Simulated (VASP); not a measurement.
Calculation: r2SCAN+rVV10, VASP's PBE PAW potentials (set 64) (plane waves; VASP).

The input files of a VASP run:

### INCAR
```
# general
SYSTEM    =  Bi
PREC      =  Accurate
ENCUT     =  520
LREAL     =  .FALSE.   # projection in real space or not
LASPH     =  .TRUE.   # aspherical one-centre terms

# electronic loop
EDIFF     =  1E-6
NELM      =  100   # most electronic steps
ALGO      =  Normal   # blocked Davidson
LMAXMIX   =  4   # l cut-off of mixed one-centre charges
LMIXTAU   =  .TRUE.

# smearing
ISMEAR    =  0   # Gaussian
SIGMA     =  0.05   # width (eV)

# functional
METAGGA   =  R2SCAN
LUSE_VDW  =  .TRUE.
BPARAM    =  11.95
CPARAM    =  0.0093

# ions
IBRION    =  2   # conjugate gradients
NSW       =  60   # most ionic steps
ISIF      =  3   # ions, shape and volume
EDIFFG    =  -0.01   # ionic stop

# output
LWAVE     =  .FALSE.
LCHARG    =  .FALSE.
```

**POSCAR**
```
Bi
1
    4.1788519114    -2.2654944067     0.0101128123
    4.1788519114     2.2654944067     0.0101128123
    2.9416400232    -0.0000000000     3.7339154241
Bi
2
Direct
  0.2341116134   0.2341116134   0.2341116134
  0.7658883866   0.7658883866   0.7658883866
```

KPOINTS:
```
K-points
0
Gamma
  7 7 7
```

POTCAR, in this order: Bi_d (PBE.64 set). Program: vasp_std.

What VASP printed:

**OUTCAR**
```
 ion  position               nearest neighbor table
   1  0.234  0.234  0.234-   2 3.07   2 3.07   2 3.07   2 3.53   2 3.53   2 3.53
   2  0.766  0.766  0.766-   1 3.07   1 3.07   1 3.07   1 3.53   1 3.53   1 3.53
  LATTYP: Found a trigonal (rhomboedric) cell.
 ALAT       =     4.7534587905
 COS(alpha) =     0.5457064069
 Subroutine PRICEL returns:
 Original cell was already a primitive cell.
 Subroutine GETGRP returns: Found 12 space group operations
The static configuration has the point symmetry D_3d.
The dynamic configuration has the point symmetry D_3d.
 Subroutine INISYM returns: Found 12 space group operations
 Subroutine IBZKPT returns following result:
 Found     44 irreducible k-points:

 Following reciprocal coordinates:
            Coordinates               Weight
  0.000000  0.000000  0.000000      1.000000
  0.142857  0.000000 -0.000000      6.000000
  0.285714  0.000000  0.000000      6.000000
  0.428571  0.000000  0.000000      6.000000
  0.142857  0.142857 -0.000000      6.000000
  0.285714  0.142857  0.000000     12.000000
  0.428571  0.142857 -0.000000     12.000000
 -0.428571  0.142857  0.000000     12.000000
...
```

OSZICAR:
```
       N       E                     dE             d eps       ncg     rms          rms(c)
DAV:   1     0.189618834247E+03    0.18962E+03   -0.17098E+04  1672   0.194E+03
DAV:   2    -0.981791582970E+02   -0.28780E+03   -0.28340E+03  1678   0.468E+02
DAV:   3    -0.122146314692E+03   -0.23967E+02   -0.23583E+02  1959   0.160E+02
DAV:   4    -0.123060020978E+03   -0.91371E+00   -0.91193E+00  1891   0.335E+01
DAV:   5    -0.123110834130E+03   -0.50813E-01   -0.50812E-01  2245   0.700E+00    0.145E+00
DAV:   6    -0.116598645246E+03    0.65122E+01   -0.22346E+00  1813   0.264E+01    0.101E+00
DAV:   7    -0.116069555777E+03    0.52909E+00   -0.18741E-01  1681   0.548E+00    0.598E-01
DAV:   8    -0.116396878047E+03   -0.32732E+00   -0.15248E-01  1672   0.312E+00    0.125E-01
DAV:   9    -0.116191794250E+03    0.20508E+00   -0.75430E-02  1672   0.292E+00    0.111E-01
DAV:  10    -0.116206111059E+03   -0.14317E-01   -0.18231E-02  1678   0.110E+00    0.994E-02
DAV:  11    -0.116194697495E+03    0.11414E-01   -0.92090E-03  1693   0.121E+00    0.433E-02
DAV:  12    -0.116205478231E+03   -0.10781E-01   -0.77640E-03  1672   0.663E-01    0.360E-02
DAV:  13    -0.116206598115E+03   -0.11199E-02   -0.28949E-04  1789   0.169E-01    0.322E-02
DAV:  14    -0.116207164404E+03   -0.56629E-03   -0.20229E-04  1693   0.195E-01    0.111E-02
DAV:  15    -0.116207384135E+03   -0.21973E-03   -0.69731E-05  1709   0.965E-02    0.341E-03
DAV:  16    -0.116207416947E+03   -0.32812E-04   -0.14275E-05  1454   0.342E-02    0.172E-03
DAV:  17    -0.116207417099E+03   -0.15208E-06   -0.18345E-06  1425   0.180E-02
   1 F= -.11620742E+03 E0= -.11620742E+03  d E =-.116207E+03
       N       E                     dE             d eps       ncg     rms          rms(c)
DAV:   1    -0.116209098749E+03   -0.16818E-02   -0.52860E-02  1834   0.356E+00    0.213E-01
DAV:   2    -0.116207765976E+03    0.13328E-02   -0.29327E-03  1846   0.899E-01    0.960E-02
DAV:   3    -0.116207430772E+03    0.33520E-03   -0.13068E-03  2174   0.565E-01    0.155E-02
DAV:   4    -0.116207360081E+03    0.70691E-04   -0.31297E-04  1672   0.149E-01    0.748E-03
DAV:   5    -0.116207468886E+03   -0.10881E-03   -0.52497E-05  1672   0.597E-02    0.403E-03
DAV:   6    -0.116207469773E+03   -0.88643E-06   -0.65941E-06  1437   0.336E-02
   2 F= -.11620747E+03 E0= -.11620747E+03  d E =-.526735E-04
       N       E                     dE             d eps       ncg     rms          rms(c)
DAV:   1    -0.116207513969E+03   -0.45083E-04   -0.14555E-03  1837   0.592E-01    0.344E-02
DAV:   2    -0.116207479767E+03    0.34202E-04   -0.79646E-05  1837   0.148E-01    0.154E-02
DAV:   3    -0.116207470195E+03    0.95721E-05   -0.34189E-05  2168   0.914E-02    0.253E-03
DAV:   4    -0.116207465651E+03    0.45436E-05   -0.83014E-06  1328   0.292E-02    0.130E-03
DAV:   5    -0.116207471129E+03   -0.54778E-05   -0.17817E-06  1320   0.148E-02    0.669E-04
DAV:   6    -0.116207471078E+03    0.51641E-07   -0.20299E-07   836   0.728E-03
   3 F= -.11620747E+03 E0= -.11620747E+03  d E =-.539783E-04
       N       E                     dE             d eps       ncg     rms          rms(c)
DAV:   1    -0.116207491690E+03   -0.20561E-04   -0.61651E-04  1834   0.383E-01    0.231E-02
DAV:   2    -0.116207475448E+03    0.16242E-04   -0.34529E-05  1841   0.972E-02    0.104E-02
DAV:   3    -0.116207471907E+03    0.35410E-05   -0.15302E-05  2078   0.614E-02    0.170E-03
DAV:   4    -0.116207472085E+03   -0.17736E-06   -0.32355E-06  1320   0.152E-02
   4 F= -.11620747E+03 E0= -.11620747E+03  d E =-.549855E-04
       N       E                     dE             d eps       ncg     rms          rms(c)
DAV:   1    -0.116207475489E+03   -0.35815E-05   -0.69512E-05  1828   0.128E-01    0.770E-03
DAV:   2    -0.116207473395E+03    0.20944E-05   -0.39121E-06  1410   0.333E-02    0.345E-03
DAV:   3    -0.116207473028E+03    0.36659E-06   -0.17356E-06   844   0.212E-02
   5 F= -.11620747E+03 E0= -.11620747E+03  d E =-.559287E-04
       N       E                     dE             d eps       ncg     rms          rms(c)
DAV:   1    -0.116207567178E+03   -0.93783E-04   -0.11080E-02  2033   0.836E-01    0.574E-02
DAV:   2    -0.116207515066E+03    0.52112E-04   -0.46287E-04  2230   0.309E-01    0.346E-02
DAV:   3    -0.116207476575E+03    0.38491E-04   -0.98815E-05  1938   0.182E-01    0.486E-03
DAV:   4    -0.116207484962E+03   -0.83876E-05   -0.49073E-05  1678   0.812E-02    0.290E-03
DAV:   5    -0.116207491382E+03   -0.64194E-05   -0.83098E-06  1651   0.276E-02    0.123E-03
DAV:   6    -0.116207492062E+03   -0.67991E-06   -0.90222E-07  1254   0.102E-02
   6 F= -.11620749E+03 E0= -.11620749E+03  d E =-.190337E-04
```

OUTCAR:
```
------------------------ aborting loop because EDIFF is reached ----------------------------------------
  FORCE on cell =-STRESS in cart. coord.  units (eV):
  Direction    XX          YY          ZZ          XY          YZ          ZX
  --------------------------------------------------------------------------------------
  Total       -0.0147520     -0.0066479     -0.0075425      0.0000000      0.0000000     -0.0026925
  in kB       -0.3342947     -0.1506484     -0.1709204      0.0000000      0.0000000     -0.0610154
  external PRESSURE =      -0.2186212 kB  Pullay stress =       0.0000000 kB
  volume of cell :       70.70
      direct lattice vectors                 reciprocal lattice vectors
     4.176326571 -2.268637774  0.007361414     0.119888574 -0.220396577 -0.094253021
     4.176326571  2.268637774  0.007361414     0.119888574  0.220396577 -0.094253021
     2.937398055  0.000000000  3.736330792    -0.000472415  0.000000000  0.268013655
 POSITION                                       TOTAL-FORCE (eV/Angst)
 -----------------------------------------------------------------------------------
      2.64228      0.00000      0.87788        -0.000859     -0.000000     -0.000285
      8.64777      0.00000      2.87317         0.000859      0.000000      0.000285
 -----------------------------------------------------------------------------------
    total drift:                                0.000000     -0.000000      0.000000
  FREE ENERGIE OF THE ION-ELECTRON SYSTEM (eV)
  ---------------------------------------------------
  free  energy   TOTEN  =      -116.2074920617 eV

  energy  without entropy=     -116.2074908031  energy(sigma->0) =     -116.20749143

 reached required accuracy - stopping structural energy minimisation
```
(Selected blocks of OUTCAR.)

File CONTCAR:
```
Bi
   1.00000000000000
     4.1763265713583433   -2.2686377737489831    0.0073614135864637
     4.1763265713583433    2.2686377737489831    0.0073614135864637
     2.9373980548375980    0.0000000000000000    3.7363307924599507
  Bi
     2
Direct
     0.2340365693423841    0.2340365693423841    0.2340365693423820
     0.7659634306576159    0.7659634306576159    0.7659634306576181
```

OUTCAR:
```
 val. band max:        6.0297797289   @ k =   0.4286   0.2857   0.2857

 cond. band min:       6.2879382272   @ k =   0.4286   0.0000   0.0000


 Fermi energy:         6.1588589515

 k-point     1 :       0.0000    0.0000    0.0000
  band No.  band energies     occupation
      1     -17.4430      2.00000
      2     -17.4430      2.00000
      3     -17.2778      2.00000
      4     -17.2778      2.00000
      5     -17.2588      2.00000
      6     -17.0750      2.00000
      7     -17.0641      2.00000
      8     -17.0641      2.00000
      9     -16.9342      2.00000
     10     -16.9342      2.00000
     11      -7.4800      2.00000
     12      -1.4417      2.00000
     13       4.5261      2.00000
     14       4.8350      2.00000
     15       4.8350      2.00000
     16       8.7722      0.00000
     17       9.2495      0.00000
     18       9.2495      0.00000
     19      12.2175      0.00000

 k-point     2 :       0.1429    0.0000   -0.0000
  band No.  band energies     occupation
      1     -17.4273      2.00000
      2     -17.4227      2.00000
      3     -17.2710      2.00000
      4     -17.2655      2.00000
      5     -17.2481      2.00000
      6     -17.0857      2.00000
      7     -17.0745      2.00000
      8     -17.0704      2.00000
      9     -16.9564      2.00000
     10     -16.9508      2.00000
     11      -7.2778      2.00000
     12      -1.9200      2.00000
     13       4.6071      2.00000
     14       4.8192      2.00000
     15       4.8774      2.00000
     16       8.3465      0.00000
     17       8.6050      0.00000
     18       8.8022      0.00000
     19      11.6068      0.00000

 k-point     3 :       0.2857    0.0000    0.0000
  band No.  band energies     occupation
      1     -17.3867      2.00000
      2     -17.3660      2.00000
      3     -17.2559      2.00000
      4     -17.2322      2.00000
      5     -17.2163      2.00000
      6     -17.1213      2.00000
      7     -17.1037      2.00000
...
```

Unless said otherwise, spin-orbit coupling is left out, though it shifts the bands of the heavy elements here. The band edges printed above are only those on the 7 × 7 × 7 mesh, which misses the zone-boundary points L and T, where bismuth has its electron and hole pockets. The gap between them is thus no real band gap: bismuth is a semimetal.

The compound is Bi in the a7 structure. This run relaxes it. Symmetry was kept, so distortions that lower it aren't found. The start is the result of an earlier pass.
